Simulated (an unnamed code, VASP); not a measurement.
**Cross-check of TaO2 (1T-TaO2 monolayer) between VASP and the unnamed code**

Wanted: the spread between two codes on one cell, functional and k mesh. The cell is taken from a series of runs on this material, whose earlier steps may have relaxed, scaled, displaced or heated it; both programs get it as it stands.

Calculated with the unnamed code; plane waves, with VASP 6.6.1 beside it; PBE with D3(BJ).

## (1) The starting structure

The cell holds 3 atoms: 2 O and 1 Ta. Its edges and angles: a = 3.033 Å, b = 3.033 Å, c = 20.247 Å, α = 90.0°, β = 90.0°, γ = 120.0°. Vacuum lies along c.

## (2) the unnamed code: single point, PBE with D3(BJ)

The unnamed code runs on its default PAW (the set named soft_2) files.

With cell and atoms fixed, the geometry can't cause a difference; cores, projectors, grids and the points listed under the comparison can.

Input file input.yaml:

```yaml
crystal:
  lattice:
    - [3.0325201553, 0.0, 0.0]
    - [-1.5162600777, 2.626239492, 0.0]
    - [0.0, 0.0, 20.2472938226]
  atoms:
    - { symbol: O, position: [0.6666666667, 0.3333333333, 0.4445038472] }
    - { symbol: Ta, position: [0.0, 0.0, 0.5] }
    - { symbol: O, position: [0.3333333333, 0.6666666667, 0.5554961528] }
kpoints:
  mp_grid: { grid: [18, 18, 1] }
  band_path:
    path: [[0, 0, 0], [0.5, 0, 0], [0.33333333, 0.33333333, 0], [0, 0, 0]]
    npoints: 16
hamiltonian:
  xc: pbe
  dispersion: d3bj
scf:
  occupations: { method: fermi_dirac, width: 0.02585 }
  convergence: { dr2_threshold: 1.0e-10 }
efield:
  axis: 3
  dipole_correction: true
  ramp_position: 0.97
  ramp_width: 0.06
  amplitude: 0
output:
  dos: { projected: true, e_range: [-6, 5] }
  write_potential: true
  write_density: true
  volumetric_format: npy
  elf: true
```

Started as:

```bash
$ dft run input.yaml --threads 2 --pin off --max-ram 3072MiB --backend cpu --events-out ev --progress --plain --runs-dir out
```

Numbers of over 12 decimals in the logs are rounded to 6 here.

Log:

```text
Engine: dft, aarch64-unknown-linux-gnu
Pseudopotentials: kind: paw
Pseudopotential: O, paw, valence charge 6, recommended cutoff 420 eV (normal), O.paw
Pseudopotential: Ta, paw, valence charge 13, recommended cutoff 420 eV (normal), Ta.paw
Functional definition: PBE
  parameter kappa = 0.804
  parameter beta = 0.066725
  exchange = pbe_x(kappa = kappa, mu = beta*pi^2/3)
  correlation = pbe_c(beta = beta)
Crystal: 3 atoms, lattice volume = 161.252 Å³
Basis set: ecut = 420 eV, 3091 PW (Γ)
Bands: 17, of which v1, the nominal top of the filled ones, is band 13 counted from 1 (12 counted from 0)
Symmetry: 6 space group operations
k-points: 37 of 324 (time reversal used)
Non-local potential: O, projectors of the file, l = 0: 2, l = 1: 2, l = 2: 1
Non-local potential: Ta, projectors of the file, l = 0: 3, l = 1: 2, l = 2: 2, l = 3: 1
PAW form: soft (Blöchl's): semilocal exchange-correlation on the pseudo side does not see the compensation charge
PAW one-centre angular grid: O, 110 points (default); XC on 64 Gauss nodes
PAW one-centre angular grid: Ta, 590 points (default); XC on 64 Gauss nodes
Initial density: superposition of atomic densities (neutral atoms: chi_scale 0, normalization atom), corrected by the library's trained network
Initial wavefunctions: pseudopotential atomic-orbital guess
Functional: x = pbe(κ = 0.804, μ = 0.219515), c = pbe(β = 0.066725)
SCF iter   1: F=—  HF=-11069.493447 eV  |F-HF|=—  |Δ(HF+E_count)|=         —  Δρ=3.63e-3  dr2=1.53e-2  ethr=1.77e-3  p=0.000 e·Å  D=8.56e-15 V/Å  ΔV_dip=-0.00 eV  dr2_dipole=3.04e-10  V_vac-E_F(+/−)=5.23/5.23 eV  ⟨swp⟩=8.6  Hψ=4131  notcnv=0
efield: sawtooth ramp at fractional position 0.9700 (set: `efield.ramp_position`, or a place that a band, a saddle search or an elastic batch's reference lends), width 0.0600; the density the first Hamiltonian is built on has a dipole p = 0.000 e·Å; the dipole correction subtracts the counter field D = 8.56e-15 V/Å, which shifts the + side's vacuum level by -0.00 eV against the − side's; the planar-averaged density in the ramp window peaks in size at 1.9e-6 e/Å³
preconditioner: auto → LDOS  [metal: Δε(μ)=0.053 eV  Ē_g=12.039 eV  σ=0.026 eV  W_gap=0.47  n_scr=12 (ndim 8)  ℏωp=12.1 eV  f_vac=0.750  D(μ)=2.51/eV (n_scr^D=10)  β→1.0]
SCF iter   2: F=—  HF=-11069.493011 eV  |F-HF|=—  |Δ(HF+E_count)|=   4.36e-4  Δρ=1.65e-3  dr2=2.45e-3  ethr=6.12e-5  p=0.000 e·Å  D=1.31e-5 V/Å  ΔV_dip=-0.00 eV  dr2_dipole=1.44e-10  V_vac-E_F(+/−)=5.13/5.13 eV  ⟨swp⟩=3.5  Hψ=1659  notcnv=0  defer=3
SCF iter   3: F=—  HF=-11069.492599 eV  |F-HF|=—  |Δ(HF+E_count)|=   4.12e-4  Δρ=4.60e-4  dr2=3.53e-4  ethr=9.82e-6  p=0.000 e·Å  D=3.49e-6 V/Å  ΔV_dip=-0.00 eV  dr2_dipole=2.07e-11  V_vac-E_F(+/−)=5.10/5.10 eV  ⟨swp⟩=2.1  Hψ=1097  notcnv=0  defer=3
SCF iter   4: F=—  HF=-11069.492616 eV  |F-HF|=—  |Δ(HF+E_count)|=   1.71e-5  Δρ=1.42e-4  dr2=4.39e-5  ethr=1.41e-6  p=-0.000 e·Å  D=-8.41e-7 V/Å  ΔV_dip=0.00 eV  dr2_dipole=6.68e-13  V_vac-E_F(+/−)=5.09/5.09 eV  ⟨swp⟩=2.2  Hψ=926  notcnv=0  defer=3
SCF iter   5: F=—  HF=-11069.492623 eV  |F-HF|=—  |Δ(HF+E_count)|=   6.17e-6  Δρ=3.23e-5  dr2=1.86e-6  ethr=1.76e-7  p=0.000 e·Å  D=6.64e-7 V/Å  ΔV_dip=-0.00 eV  dr2_dipole=1.08e-13  V_vac-E_F(+/−)=5.09/5.09 eV  ⟨swp⟩=2.4  Hψ=937  notcnv=0  defer=3
SCF iter   6: F=—  HF=-11069.492693 eV  |F-HF|=—  |Δ(HF+E_count)|=   7.09e-5  Δρ=5.27e-6  dr2=4.16e-8  ethr=7.43e-9  p=-0.000 e·Å  D=-7.09e-7 V/Å  ΔV_dip=0.00 eV  dr2_dipole=3.35e-13  V_vac-E_F(+/−)=5.08/5.08 eV  ⟨swp⟩=2.5  Hψ=1125  notcnv=0  defer=3
SCF iter   7: F=—  HF=-11069.492694 eV  |F-HF|=—  |Δ(HF+E_count)|=   2.31e-7  Δρ=8.45e-7  dr2=7.38e-10  ethr=1.66e-10  p=0.000 e·Å  D=4.39e-7 V/Å  ΔV_dip=-0.00 eV  dr2_dipole=1.26e-13  V_vac-E_F(+/−)=5.08/5.08 eV  ⟨swp⟩=2.5  Hψ=1140  notcnv=0  defer=3
SCF iter   8: F=-11069.492694 eV  HF=-11069.492694 eV  |F-HF|=1.98e-10  |Δ(HF+E_count)|=   2.35e-9  Δρ=1.90e-7  dr2=3.35e-11  ethr=1.00e-12  p=-0.000 e·Å  D=-2.65e-7 V/Å  ΔV_dip=0.00 eV  dr2_dipole=1.01e-13  V_vac-E_F(+/−)=5.08/5.08 eV  ⟨swp⟩=5.8  Hψ=2360  notcnv=0
SCF 1 converged in 8 iterations: F = -11069.492694 eV  dr2 = 3.35e-11
  greatest PAW one-centre occupation: 0.999 electrons in one spin orbital (limit 2), on the Ta atom at site 1 (counted from 0), in its partial waves of l = 0
NSCF: frozen V_eff on 49 k-points
efield: sawtooth ramp at fractional position 0.9700 (kept from the solve that this one continues, or follows in the run), width 0.0600; the density the first Hamiltonian is built on has a dipole p = -0.000 e·Å; the dipole correction subtracts the counter field D = -2.65e-7 V/Å, which shifts the + side's vacuum level by +0.00 eV against the − side's; the planar-averaged density in the ramp window peaks in size at 3.3e-6 e/Å³
WARN: The output density's exchange-correlation potential varies sharply where the density is thin. Do not read a vacuum level from v_tot or v_xc, or from such a field of the output density. On a cell that repeats whose density bears no net charge and no dipole along the vacuum's axis use v_es (v_loc + v_h of the components); under efield.dipole_correction with no amplitude use v_es + v_field, which holds any externa [...]
SCF converged after 8 iterations
Free energy (F): -11069.492694 eV
Harris-Foulkes:  -11069.492694 eV  (|F-HF|=1.98e-10)
Internal energy: -11069.487273 eV  (E = F + TS)
E sigma→0 (E₀):  -11069.489983 eV
Entropy (-TS):   -0.005421 eV (-1.807 meV/atom)
Fermi energy:    -0.992366 eV
Dipole field:    D = 0.000000 V/Å  (p = 0.000000 e·Å, saw-weighted, corrected)
Work function:   Φ+ = 5.0844 eV   Φ− = 5.0844 eV
Levels:          The Fermi level and band energies are counted from a zero that moves with the ramp; work functions are not
--- Per-component energies (eV) ---
  E_band       = -536.676204
  E_kinetic    = 715.193170
  E_local      = -18318.654034  (includes V_loc(G=0)·N_el)
  E_nonlocal   = 109.814265
  E_hartree    = 8766.246928
  E_xc         = -365.496676
  E_vxc        = -391.584214  (∫ρ·V_xc dr)
  E_paw        = -8712.433306  (= ΣΔE_a)
  E_vpaw       = -183.944291  (= ΣTr[D̂ρ^β])
  E_aug_tail   = 0.005116  (compensation charges beyond the density's cutoff)
  E_efield     = 0.000000  (sawtooth field / dipole correction)
  E_vefield    = 0.000000  (∫n·V_field dr)
  E_ewald      = 6736.245898
  E_disp       = -0.408635  (pairwise vdW)
  E_smearing   = -0.005421  (= −TS)
  E_closure    = 0.000000  (closes the sum)
  Σ components = -11069.492694   (vs F -11069.492694, Δ=0.00e0)
--- Band table (eV; the first three rows and the last of 37) ---
  k-point 0: bands = [... 9 lower, -5.5665, -5.0580, -5.0580, -0.8372, -0.8372, 0.6447, 1.7774, 3.6472]
  k-point 1: bands = [... 9 lower, -5.4993, -5.2333, -5.1209, -0.8547, -0.7459, 0.6534, 1.9167, 3.5549]
  k-point 2: bands = [... 9 lower, -5.7172, -5.3089, -5.2822, -0.9197, -0.4968, 0.6771, 2.2931, 3.3502]
  k-point 36: bands = [... 9 lower, -6.4288, -6.4288, -5.7939, -0.0210, 0.4774, 0.4774, 4.7568, 4.7568]
```

The job ended after 7 s (2 threads of Arm Neoverse V2, shared host; peak memory 0.43 GiB).

## (3) VASP: single point, PBE with D3(BJ)

The same cell, functional, mesh and smearing now go to VASP, with its own data sets.

Lines of VASP's logs that name or quote its potential files are left out.

Input file INCAR:

```
SYSTEM = TaO2
PREC = Accurate
ENCUT = 520
EDIFF = 1E-06
NELM = 120
ISMEAR = -1
SIGMA = 0.02585
LREAL = .FALSE.
ALGO = Normal
GGA = PE
IVDW = 12
NBANDS = 17
LASPH = .TRUE.
LORBIT = 11
LWAVE = .FALSE.
LCHARG = .FALSE.
ISIF = 2
LDIPOL = .TRUE.
IDIPOL = 3
DIPOL = 0.5 0.5 0.5
LVHAR = .TRUE.
GGA_COMPAT = .FALSE.
NELMDL = -8
```

Input file POSCAR:

```
TaO2
1.0
    3.0325201553      0.0000000000      0.0000000000
   -1.5162600777      2.6262394920      0.0000000000
    0.0000000000      0.0000000000     20.2472938226
O Ta
2 1
Direct
    0.6666666667      0.3333333333      0.4445038472
    0.3333333333      0.6666666667      0.5554961528
    0.0000000000      0.0000000000      0.5000000000
```

Input file KPOINTS:

```
Automatic mesh
0
Gamma
18 18 1
0 0 0
```

PAW data sets: O and Ta_pv (PBE family, release 64).

Started as:

```bash
$ mpirun -np 1 vasp_std
```

Log:

```text
[banner, memory and clock lines left out]
running    1 mpi-ranks, on    1 nodes
 distrk:  each k-point on    1 cores,    1 groups
 distr:  one band on    1 cores,    1 groups

 POSCAR found type information on POSCAR O Ta
 POSCAR found :  2 types and       3 ions
 LDA part: xc-table for (Slater+PW92), standard interpolation
 POSCAR, INCAR and KPOINTS ok, starting setup
 FFT: planning ... GRIDC
 FFT: planning ... GRID_SOFT
 FFT: planning ... GRID
 WAVECAR not read
 entering main loop
       N       E                     dE             d eps       ncg     rms          rms(c)
DAV:   1     0.164751762180E+03    0.16475E+03   -0.11494E+04  1546   0.105E+03
DAV:   2    -0.161173318788E+02   -0.18087E+03   -0.17631E+03  1660   0.260E+02
DAV:   3    -0.332657824140E+02   -0.17148E+02   -0.16996E+02  1574   0.839E+01
DAV:   4    -0.335656284428E+02   -0.29985E+00   -0.29706E+00  1861   0.114E+01
DAV:   5    -0.335692044709E+02   -0.35760E-02   -0.35735E-02  1622   0.122E+00
DAV:   6    -0.335692930129E+02   -0.88542E-04   -0.88502E-04  1857   0.176E-01
DAV:   7    -0.335692959417E+02   -0.29288E-05   -0.29279E-05  1627   0.295E-02
DAV:   8    -0.335692960492E+02   -0.10753E-06   -0.10753E-06  1678   0.537E-03    0.268E+01
DAV:   9    -0.289386864752E+02    0.46306E+01   -0.30600E+01  1534   0.412E+01    0.112E+01
DAV:  10    -0.287322582302E+02    0.20643E+00   -0.31016E+00  1469   0.126E+01    0.762E+00
DAV:  11    -0.286543277567E+02    0.77930E-01   -0.46356E-01  1885   0.597E+00    0.157E+00
DAV:  12    -0.286483852994E+02    0.59425E-02   -0.26630E-02  1656   0.153E+00    0.191E-01
DAV:  14    -0.286479760485E+02    0.23991E-04   -0.24912E-04  1702   0.152E-01    0.245E-02
DAV:  15    -0.286479622180E+02    0.13831E-04   -0.10554E-04  1680   0.676E-02    0.146E-02
DAV:  16    -0.286480216503E+02   -0.59432E-04   -0.16968E-05  1662   0.280E-02    0.179E-02
DAV:  17    -0.286481442517E+02   -0.12260E-03   -0.26325E-05  1685   0.275E-02    0.246E-03
DAV:  18    -0.286482140175E+02   -0.69766E-04   -0.55040E-06  1703   0.911E-03    0.146E-03
DAV:  19    -0.286482480808E+02   -0.34063E-04   -0.17901E-06  1366   0.571E-03    0.931E-04
DAV:  20    -0.286482633314E+02   -0.15251E-04   -0.10110E-06  1329   0.376E-03    0.674E-04
DAV:  21    -0.286482669908E+02   -0.36594E-05   -0.14144E-07  1490   0.140E-03    0.225E-04
DAV:  22    -0.286482697975E+02   -0.28067E-05   -0.13702E-07  1426   0.132E-03    0.270E-04
DAV:  23    -0.286482718076E+02   -0.20101E-05   -0.81524E-08  1457   0.885E-04    0.982E-05
DAV:  24    -0.286482721364E+02   -0.32889E-06   -0.31587E-09  1240   0.338E-04
   1 F= -.29056865E+02 E0= -.29054144E+02  d E =-.544341E-02
```

Hardware: 1 MPI rank of Intel Xeon 6975P-C (Granite Rapids), shared host.

OUTCAR, selected parts (step 3):

```text
ion  position               nearest neighbor table
   1  0.667  0.333  0.445-   3 2.08   3 2.08   3 2.08
   2  0.333  0.667  0.555-   3 2.08   3 2.08   3 2.08
   3  0.000  0.000  0.500-   1 2.08   2 2.08   1 2.08   2 2.08   1 2.08   2 2.08

  LATTYP: Found a hexagonal cell.
 ALAT       =     3.0325201553
 C/A-ratio  =     6.6767219295

 Subroutine GETGRP returns: Found 12 space group operations
 (whereof 12 operations were pure point group operations)

The static configuration has the point symmetry D_3d.

 Found     37 irreducible k-points:

   k-points           NKPTS =     37   k-points in BZ     NKDIM =     37   number of bands    NBANDS=     17

   dimension x,y,z NGX =    24 NGY =   24 NGZ =  160
   dimension x,y,z NGXF=    48 NGYF=   48 NGZF=  320

   ENCUT  =  520.0 eV  38.22 Ry    6.18 a.u.   5.64  5.64 37.65*2*pi/ulx,y,z

   NELECT =      23.0000    total number of electrons

 k-points in reciprocal lattice and weights: Automatic mesh
   0.00000000  0.00000000  0.00000000       0.003
   0.05555556 -0.00000000  0.00000000       0.019
   0.11111111 -0.00000000  0.00000000       0.019
   0.16666667 -0.00000000  0.00000000       0.019
   0.22222222  0.00000000  0.00000000       0.019
   0.27777778 -0.00000000  0.00000000       0.019
   0.33333333 -0.00000000  0.00000000       0.019
   0.38888889  0.00000000  0.00000000       0.019
   0.44444444  0.00000000  0.00000000       0.019
[...]
0.33333333  0.27777778  0.00000000       0.037
   0.33333333  0.33333333  0.00000000       0.006

 dipolmoment           0.000000      0.000000     -0.000000 electrons x Angstroem

 average (electrostatic) potential at core
       1 -79.9217       2 -79.9217       3 -47.6595

 E-fermi :  -2.7831

 k-point     1 :       0.0000    0.0000    0.0000
  band No.  band energies     occupation
    ...
      7     -10.0351      2.00000
      8     -10.0351      2.00000
      9      -7.3361      2.00000
     10      -6.8312      2.00000
     11      -6.8312      2.00000
     12      -2.6385      0.00742
     13      -2.6385      0.00742
     14      -1.1439      0.00000
     15       0.0018      0.00000
     16       1.9002      0.00000
    ...

 k-point     2 :       0.0556   -0.0000    0.0000
  band No.  band energies     occupation
    ...
      7     -10.0646      2.00000
      8      -9.9961      2.00000
      9      -7.2684      2.00000
     10      -7.0075      2.00000
     11      -6.8943      2.00000
     12      -2.6549      0.01395
     13      -2.5467      0.00021
     14      -1.1351      0.00000
     15       0.1419      0.00000
     16       1.7942      0.00000
    ...

 k-point     3 :       0.1111   -0.0000    0.0000
  band No.  band energies     occupation
    ...
      7     -10.1189      2.00000
      8      -9.8871      2.00000
      9      -7.4943      2.00000
     10      -7.0762      2.00000
     11      -7.0564      2.00000
     12      -2.7175      0.14645
     13      -2.2965      0.00000
     14      -1.1114      0.00000
     15       0.5197      0.00000
     16       1.5758      0.00000
    ...

 Edisp (eV)   -0.40859

  Total       0.16638     0.16638     0.13165    -0.00000    -0.00000    -0.00000
  in kB       1.65311     1.65311     1.30802    -0.00000    -0.00000    -0.00000
  external pressure =        1.54 kB  Pullay stress =        0.00 kB

  energy-cutoff  :      520.00
  volume of cell :      161.25
      direct lattice vectors                 reciprocal lattice vectors
     3.032520155  0.000000000  0.000000000     0.329758732  0.190386292  0.000000000
    -1.516260078  2.626239492  0.000000000     0.000000000  0.380772585  0.000000000
     0.000000000  0.000000000 20.247293823     0.000000000  0.000000000  0.049389316

 POSITION                                       TOTAL-FORCE (eV/Angst)
 -----------------------------------------------------------------------------------
      1.51626      0.87541      9.00000         0.000000      0.000000     -0.083008
     -0.00000      1.75083     11.24729        -0.000000      0.000000      0.083008
      0.00000      0.00000     10.12365        -0.000000      0.000000     -0.000000
 -----------------------------------------------------------------------------------
    total drift:                               -0.000000      0.000000      0.000000

  FREE ENERGIE OF THE ION-ELECTRON SYSTEM (eV)
  ---------------------------------------------------
  free  energy   TOTEN  =       -29.0568652389 eV

  energy  without entropy=      -29.0514218249  energy(sigma->0) =      -29.05414353

 vacuum level on the upper side and lower side of the slab         2.339         2.339

 total charge
# of ion       s       p       d       tot
------------------------------------------
    1        1.574   3.456   0.000   5.030
    2        1.574   3.456   0.000   5.030
    3        0.312   6.273   2.243   8.828
--------------------------------------------------
tot          3.460  13.185   2.243  18.888

[... 3 further parts left out ...]
```

This run has no spin polarisation. Its electron count is odd, so without a moment it is a metal by construction.

## (4) Differences

Known differences besides the potentials themselves: the data sets hold 25 valence electrons in the unnamed code (on its default PAW (the set named soft_2) files) and 23 in VASP; the cutoff is 420 eV in the unnamed code and 520 eV in VASP. Total energies have different zeros and are not compared.

The two programs side by side:

```csv
quantity,unnamed code,VASP,difference
"work function, lower of the two faces (eV)",5.08,5.12,-0.04
"work function, higher of the two faces (eV)",5.08,5.12,-0.04
```

Where the cell holds vacuum, a pressure given here is an average over it and none of the material.

## (5) Outcome

```yaml
difference_in_work_function_lower_of_the_two_faces_single_point_pbe_with_d3_bj: -0.038 eV
```

What this shows: The difference in work function, lower of the two faces is -0.038 eV (single point, PBE with D3(BJ)). The data sets hold unlike numbers of valence electrons (25 in the unnamed code and 23 in VASP), so part of the differences may come from the potentials. How closely two codes agree says nothing of how well the functional describes the real material.

[Lines on the potential files, build, host, timing and source positions are cut from VASP's logs without a mark.]

[Logs are printed without paths, hosts, clocks, repeated set-up lines and the standing remarks that a program may print on its own settings, such as how far it seeks lower states.]

[Hosts, paths, dates, database ids (printed as entryN), source tags and the programs' standing remarks are cut or masked in the printed files.]

[VASP runs that did not converge can be left out without a line of their own.]
